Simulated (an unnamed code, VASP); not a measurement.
# Cross-check of Zr16HC between VASP and the unnamed code

Aim: how closely do two programs agree when they are given the same cell, functional and k mesh? The cell is taken from a series of runs on this material, whose earlier steps may have relaxed, scaled, displaced or heated it; both programs get it as it stands.

Program: the unnamed code. Level of theory: plane waves, with VASP 6.6.1 beside it; PBE. Results are calculated unless marked as measured.

### 1. The structure

The cell holds 18 atoms: 1 H, 1 C and 16 Zr. Its edges and angles: a = 6.460 Å, b = 6.460 Å, c = 25.305 Å, α = 90.0°, β = 90.0°, γ = 60.0°. It derives from Zr. As first built, before any earlier steps moved the atoms or strained the cell (in the runner's words): kind adsorbate; added CH; site bridge; coverage_ml 0.25; cell 2x2; faces one. Vacuum lies along c.

### 2. The unnamed code: single point, PBE

The unnamed code runs on its default PAW (the set named soft_2) files.

A single point takes one fixed geometry, so differences don't come from the geometry; what else differs is listed under the comparison.

Input file input.yaml:

```yaml
crystal:
  lattice:
    - [6.46, 0.0, 0.0]
    - [3.23, 5.5945241084, 0.0]
    - [0.0, 0.0, 25.305]
  atoms:
    - { symbol: H, position: [0.252702778, 0.0, 0.703615886] }
    - { symbol: C, position: [0.250487189, 0.0, 0.660146216] }
    - { symbol: Zr, position: [0.0, 0.0, 0.602845287] }
    - { symbol: Zr, position: [0.5, 0.0, 0.602845287] }
    - { symbol: Zr, position: [0.0, 0.5, 0.602845287] }
    - { symbol: Zr, position: [0.5, 0.5, 0.602845287] }
    - { symbol: Zr, position: [0.833333333, 0.333333333, 0.500691563] }
    - { symbol: Zr, position: [0.333333333, 0.333333333, 0.500691563] }
    - { symbol: Zr, position: [0.833333333, 0.833333333, 0.500691563] }
    - { symbol: Zr, position: [0.333333333, 0.833333333, 0.500691563] }
    - { symbol: Zr, position: [0.0, 0.0, 0.398537838] }
    - { symbol: Zr, position: [0.5, 0.0, 0.398537838] }
    - { symbol: Zr, position: [0.0, 0.5, 0.398537838] }
    - { symbol: Zr, position: [0.5, 0.5, 0.398537838] }
    - { symbol: Zr, position: [0.833333333, 0.333333333, 0.296384114] }
    - { symbol: Zr, position: [0.333333333, 0.333333333, 0.296384114] }
    - { symbol: Zr, position: [0.833333333, 0.833333333, 0.296384114] }
    - { symbol: Zr, position: [0.333333333, 0.833333333, 0.296384114] }
kpoints:
  mp_grid: { grid: [6, 6, 1] }
scf:
  occupations: { method: fermi_dirac, width: 0.05 }
  n_extra_bands: 26
hamiltonian:
  xc: pbe
  pseudopotentials: { kind: paw }
output:
  forces: true
  write_potential: true
  volumetric_format: []
  dos:
    projected:
      site_lists:
        adsorbate: [0, 1]
        layer_1: [2, 3, 4, 5]
        layer_2: [6, 7, 8, 9]
        layer_3: [10, 11, 12, 13]
        other_layers: [14, 15, 16, 17]
    de: 0.05
    e_range: [-30, 12]
    method: { smearing: { sigma: 0.15, scheme: gaussian } }
  eigenstates:
    kpoints:
      - [0.33333333, -0.33333333, 0.0]
      - [0.25, -0.375, 0.0]
      - [0.16666667, -0.41666667, 0.0]
      - [0.08333333, -0.45833333, 0.0]
      - [0.0, 0.5, 0.0]
      - [-0.08333333, 0.45833333, 0.0]
      - [-0.16666667, 0.41666667, 0.0]
      - [-0.25, 0.375, 0.0]
      - [-0.33333333, 0.33333333, 0.0]
      - [-0.41666667, 0.29166667, 0.0]
      - [0.5, 0.25, 0.0]
      - [0.41666667, 0.20833333, 0.0]
      - [0.33333333, 0.16666667, 0.0]
      - [0.25, 0.125, 0.0]
      - [0.16666667, 0.08333333, 0.0]
      - [0.08333333, 0.04166667, 0.0]
      - [0.0, 0.0, 0.0]
      - [0.07142857, 0.0, 0.0]
      - [0.14285714, 0.0, 0.0]
      - [0.21428571, 0.0, 0.0]
      - [0.28571429, 0.0, 0.0]
      - [0.35714286, 0.0, 0.0]
      - [0.42857143, 0.0, 0.0]
      - [0.5, 0.0, 0.0]
      - [-0.42857143, 0.0, 0.0]
      - [-0.35714286, 0.0, 0.0]
      - [-0.28571429, 0.0, 0.0]
      - [-0.21428571, 0.0, 0.0]
      - [-0.14285714, 0.0, 0.0]
      - [-0.07142857, 0.0, 0.0]
      - [0.04166667, 0.08333333, 0.0]
      - [0.08333333, 0.16666667, 0.0]
      - [0.125, 0.25, 0.0]
      - [0.16666667, 0.33333333, 0.0]
      - [0.20833333, 0.41666667, 0.0]
      - [0.25, 0.5, 0.0]
      - [0.29166667, -0.41666667, 0.0]
    e_range: [-8.0, 4.0]
    unfold:
      supercell_matrix: [[2, 0, 0], [0, 2, 0], [0, 0, 1]]
      layers:
        axis: 3
        edges: [0.138313, 0.424075, 0.424175, 0.575823, 0.575923, 0.861686]
efield:
  axis: 3
  dipole_correction: true
```

Run with:

```bash
> dft run input.yaml --threads 8 --pin off --max-ram 20480MiB --backend cpu --events-out ev --progress --plain --runs-dir out
```

Numbers of over 12 decimals in the logs are rounded to 6 here.

Log:

```text
scf.n_extra_bands = 26 over 99 filled bands (N_el = 197.0): the run solves 125 bands
Engine: dft, aarch64-unknown-linux-gnu
Pseudopotentials: kind: paw
Pseudopotential: H, paw, valence charge 1, recommended cutoff 420 eV (normal), H.paw
Pseudopotential: C, paw, valence charge 4, recommended cutoff 420 eV (normal), C.paw
Pseudopotential: Zr, paw, valence charge 12, recommended cutoff 420 eV (normal), Zr.paw
Functional definition: PBE
  parameter kappa = 0.804
  parameter beta = 0.066725
  exchange = pbe_x(kappa = kappa, mu = beta*pi^2/3)
  correlation = pbe_c(beta = beta)
Crystal: 18 atoms, lattice volume = 914.539 Å³
Basis set: ecut = 420 eV, 17941 PW (Γ), exchange–correlation on 90×90×360 points (8 copies of the dense FFT grid, shifted against one another)
Bands: 125, of which v1, the nominal top of the filled ones, is band 99 counted from 1 (98 counted from 0)
Symmetry: 1 space group operations
Space group: P1 (ITA 1), of the structure as read, at distance tolerance 9.7e-5 Å
k-points: 20 of 36 (time reversal used)
Non-local potential: H, projectors of the file, l = 0: 2, l = 1: 1
Non-local potential: C, projectors of the file, l = 0: 2, l = 1: 2, l = 2: 1
Non-local potential: Zr, projectors of the file, l = 0: 3, l = 1: 2, l = 2: 2, l = 3: 2
PAW form: soft (Blöchl's): semilocal exchange-correlation on the pseudo side does not see the compensation charge
PAW one-centre angular grid: H, 110 points (default); XC on 64 Gauss nodes
PAW one-centre angular grid: C, 110 points (default); XC on 64 Gauss nodes
PAW one-centre angular grid: Zr, 590 points (default); XC on 64 Gauss nodes
Initial density: superposition of atomic densities (neutral atoms: chi_scale 0, normalization atom), corrected by the library's trained network
Initial wavefunctions: pseudopotential atomic-orbital guess
Functional: x = pbe(κ = 0.804, μ = 0.219515), c = pbe(β = 0.066725)
SCF iter   1: F=—  HF=-67200.895039 eV  |F-HF|=—  |Δ(HF+E_count)|=         —  Δρ=5.18e-3  dr2=4.71e0  ethr=1.77e-3  p=0.019 e·Å  D=3.69e-3 V/Å  ΔV_dip=-0.09 eV  dr2_dipole=2.20e0  V_vac-E_F(+/−)=4.09/4.19 eV  ⟨swp⟩=8.5  Hψ=11237  notcnv=0
efield: sawtooth ramp at fractional position 0.9500 (placed from the atoms, in the widest stretch of the axis that holds none; the zero of the levels goes with the place), width 0.1000; the density the first Hamiltonian is built on has a dipole p = 0.019 e·Å; the dipole correction subtracts the counter field D = 3.69e-3 V/Å, which shifts the + side's vacuum level by -0.09 eV against the − side's; the planar-averaged density in the ramp window peaks in size at 7.3e-5 e/Å³
preconditioner: auto → LDOS  [metal: Δε(μ)=0.015 eV  Ē_g=2.863 eV  σ=0.050 eV  W_gap=0.08  n_scr=148 (ndim 8)  ℏωp=10.2 eV  f_vac=0.505  D(μ)=24.52/eV (n_scr^D=160)  β→1.0]
SCF iter   2: F=—  HF=-67200.839512 eV  |F-HF|=—  |Δ(HF+E_count)|=   5.55e-2  Δρ=1.67e-3  dr2=1.36e-1  ethr=1.77e-3  p=-0.003 e·Å  D=-6.27e-4 V/Å  ΔV_dip=0.02 eV  dr2_dipole=4.67e-2  V_vac-E_F(+/−)=4.15/4.14 eV  ⟨swp⟩=1.1  Hψ=2882  notcnv=0  defer=9
SCF iter   3: F=—  HF=-67200.833965 eV  |F-HF|=—  |Δ(HF+E_count)|=   5.55e-3  Δρ=4.96e-4  dr2=1.17e-2  ethr=6.88e-5  p=0.006 e·Å  D=1.27e-3 V/Å  ΔV_dip=-0.03 eV  dr2_dipole=3.13e-3  V_vac-E_F(+/−)=4.16/4.19 eV  ⟨swp⟩=1.9  Hψ=3479  notcnv=0  defer=36
SCF iter   4: F=—  HF=-67200.833796 eV  |F-HF|=—  |Δ(HF+E_count)|=   1.69e-4  Δρ=1.45e-4  dr2=5.72e-4  ethr=5.92e-6  p=0.009 e·Å  D=1.84e-3 V/Å  ΔV_dip=-0.05 eV  dr2_dipole=5.46e-6  V_vac-E_F(+/−)=4.14/4.19 eV  ⟨swp⟩=2.0  Hψ=2904  notcnv=0  defer=36
SCF iter   5: F=—  HF=-67200.833886 eV  |F-HF|=—  |Δ(HF+E_count)|=   9.00e-5  Δρ=5.25e-5  dr2=7.53e-5  ethr=2.91e-7  p=0.012 e·Å  D=2.35e-3 V/Å  ΔV_dip=-0.06 eV  dr2_dipole=4.69e-6  V_vac-E_F(+/−)=4.14/4.19 eV  ⟨swp⟩=2.0  Hψ=3228  notcnv=0  defer=36
SCF iter   6: F=—  HF=-67200.833417 eV  |F-HF|=—  |Δ(HF+E_count)|=   4.69e-4  Δρ=1.67e-5  dr2=9.64e-6  ethr=3.82e-8  p=0.013 e·Å  D=2.56e-3 V/Å  ΔV_dip=-0.06 eV  dr2_dipole=2.81e-7  V_vac-E_F(+/−)=4.13/4.20 eV  ⟨swp⟩=2.0  Hψ=3225  notcnv=0  defer=36
SCF iter   7: F=—  HF=-67200.833418 eV  |F-HF|=—  |Δ(HF+E_count)|=   1.21e-6  Δρ=6.67e-6  dr2=1.31e-6  ethr=4.89e-9  p=0.013 e·Å  D=2.65e-3 V/Å  ΔV_dip=-0.07 eV  dr2_dipole=8.43e-8  V_vac-E_F(+/−)=4.13/4.20 eV  ⟨swp⟩=2.0  Hψ=3224  notcnv=0  defer=36
SCF iter   8: F=—  HF=-67200.833418 eV  |F-HF|=—  |Δ(HF+E_count)|=   2.75e-7  Δρ=1.99e-6  dr2=1.27e-7  ethr=6.65e-10  p=0.014 e·Å  D=2.69e-3 V/Å  ΔV_dip=-0.07 eV  dr2_dipole=1.54e-8  V_vac-E_F(+/−)=4.13/4.20 eV  ⟨swp⟩=2.0  Hψ=3421  notcnv=0  defer=36
SCF iter   9: F=-67200.833418 eV  HF=-67200.833418 eV  |F-HF|=3.97e-9  |Δ(HF+E_count)|=   5.05e-8  Δρ=6.95e-7  dr2=1.63e-8  ethr=5.08e-11  p=0.014 e·Å  D=2.69e-3 V/Å  ΔV_dip=-0.07 eV  dr2_dipole=1.88e-9  V_vac-E_F(+/−)=4.13/4.20 eV  ⟨swp⟩=18.2  Hψ=18460  notcnv=0
WARN: efield: at this solve's end the planar-averaged density reaches 1.67e-5 e/Å³ inside the ramp window [0.9105, 0.0895] (bound 1e-5 e/Å³); the window's nearer edge stands 5.23 Å from this solve's nearest atom along the axis. Its work functions, free energy, forces, stress, dipole, levels and responses can be off, and this figure does not tell by how much. A short vacuum, a low `basis.ecutwfc` or `basis.ecutrho_ratio` and negative occupations (`scf.occupations.method`) can put density there. See the manual's quickstart, § The vacuum guard
SCF 1 converged in 9 iterations: F = -67200.833418 eV  dr2 = 1.63e-8
  greatest PAW one-centre occupation: 0.996 electrons in one spin orbital (limit 2), on the Zr atom at site 17 (counted from 0), in its partial waves of l = 0
NSCF: frozen V_eff on 37 k-points
efield: sawtooth ramp at fractional position 0.9500 (kept from the solve that this one continues, or follows in the run), width 0.1000; the density the first Hamiltonian is built on has a dipole p = 0.014 e·Å; the dipole correction subtracts the counter field D = 2.69e-3 V/Å, which shifts the + side's vacuum level by -0.07 eV against the − side's; the planar-averaged density in the ramp window peaks in size at 1.7e-5 e/Å³
SCF converged after 9 iterations
Free energy (F): -67200.833418 eV
Harris-Foulkes:  -67200.833418 eV  (|F-HF|=3.97e-9)
Internal energy: -67200.628764 eV  (E = F + TS)
E sigma→0 (E₀):  -67200.731091 eV
Entropy (-TS):   -0.204655 eV (-11.370 meV/atom)
Fermi energy:    3.438088 eV
Dipole field:    D = 0.002666 V/Å  (p = 0.013475 e·Å, saw-weighted, corrected)
Work function:   Φ+ = 4.1310 eV   Φ− = 4.1982 eV
Levels:          The Fermi level and band energies are counted from a zero that moves with the ramp; work functions are not
Vacuum region:   at the solve's end the planar-averaged density reaches 1.67e-5 e/Å³ inside the ramp window [0.9105, 0.0895] (bound 1e-5 e/Å³)
--- Per-component energies (eV) ---
  E_band       = -3583.791947
  E_kinetic    = 5404.207552
  E_local      = -151657.725354  (includes V_loc(G=0)·N_el)
  E_nonlocal   = 1320.434285
  E_hartree    = 72874.929282
  E_xc         = -2628.428533
  E_vxc        = -3105.466765  (∫ρ·V_xc dr)
  E_paw        = -47365.291916  (= ΣΔE_a)
  E_vpaw       = -1295.706684  (= ΣTr[D̂ρ^β])
  E_aug_tail   = -0.000900  (compensation charges beyond the density's cutoff)
  E_efield     = 0.000018  (sawtooth field / dipole correction)
  E_vefield    = 0.595780  (∫n·V_field dr)
  E_ewald      = 54851.246802
  E_smearing   = -0.204655  (= −TS)
  E_closure    = -0.000000  (closes the sum)
  Σ components = -67200.833418   (vs F -67200.833418, Δ=0.00e0)
--- Forces (eV/Å), atoms counted from 1 ---
  atom   1  H     -0.00652026     0.00459115     0.11620215
  atom   2  C     -0.03558956     0.00350464    -0.90116887
  atom   3  Zr     0.19353865    -0.16554045     0.11396505
  atom   4  Zr    -0.15246246    -0.16940014     0.07001995
  atom   5  Zr     0.00069432    -0.53430363    -0.23064675
  atom   6  Zr     0.00104291     0.75233305    -0.14975405
  atom   7  Zr    -0.00336448     0.20850285     0.47372238
  atom   8  Zr     0.00364041     0.20928198     0.47293743
  atom   9  Zr     0.00025656    -0.08997108     0.38380012
  atom  10  Zr    -0.00126215    -0.23913188     0.25347143
  atom  11  Zr    -0.01482033     0.04408964    -0.63402225
  atom  12  Zr     0.01487404     0.04439660    -0.63393792
  atom  13  Zr    -0.00001245    -0.03677424    -0.59233772
  atom  14  Zr     0.00000693    -0.02672743    -0.67010683
  atom  15  Zr     0.03857108     0.00539673     0.47438228
  atom  16  Zr    -0.03867693     0.00556476     0.47467918
  atom  17  Zr     0.00013181    -0.03018780     0.48614908
  atom  18  Zr    -0.00004951     0.01437439     0.49269571
  max |Σ_I F_I| component: 5.04e-5 eV/Å
--- Band table (eV; the first three rows and the last of 20) ---
  k-point 0: bands = [... 95 lower, 3.7054, 3.7470, 3.8791, 3.9748, 4.2447, 4.2500, 4.2681, 4.2922, ... 22 higher]
  k-point 1: bands = [... 95 lower, 3.6023, 3.6959, 3.7421, 3.7744, 3.9519, 3.9913, 4.0396, 4.1453, ... 22 higher]
  k-point 2: bands = [... 95 lower, 3.3650, 3.3778, 3.4296, 3.5283, 3.5772, 3.6519, 3.6744, 3.7778, ... 22 higher]
  k-point 19: bands = [... 95 lower, 3.0060, 3.1300, 3.1591, 3.2385, 3.2819, 3.3753, 3.4740, 3.5509, ... 22 higher]
```

Elapsed: 2 min, on 8 threads of Arm Neoverse V2, shared host; peak memory 6.9 GiB.

The column dr2 measures how far the density is from self-consistency, as an energy; F and HF (Harris–Foulkes) agree once it is small.

(Continued in part 2 of 2.)

[Lines on the potential files, build, host, timing and source positions are cut from VASP's logs without a mark.]

[Logs are printed without paths, hosts, clocks, repeated set-up lines and the standing remarks that a program may print on its own settings, such as how far it seeks lower states.]

[Hosts, paths, dates, database ids (printed as entryN), source tags and the programs' standing remarks are cut or masked in the printed files.]

[VASP runs that did not converge can be left out without a line of their own.]
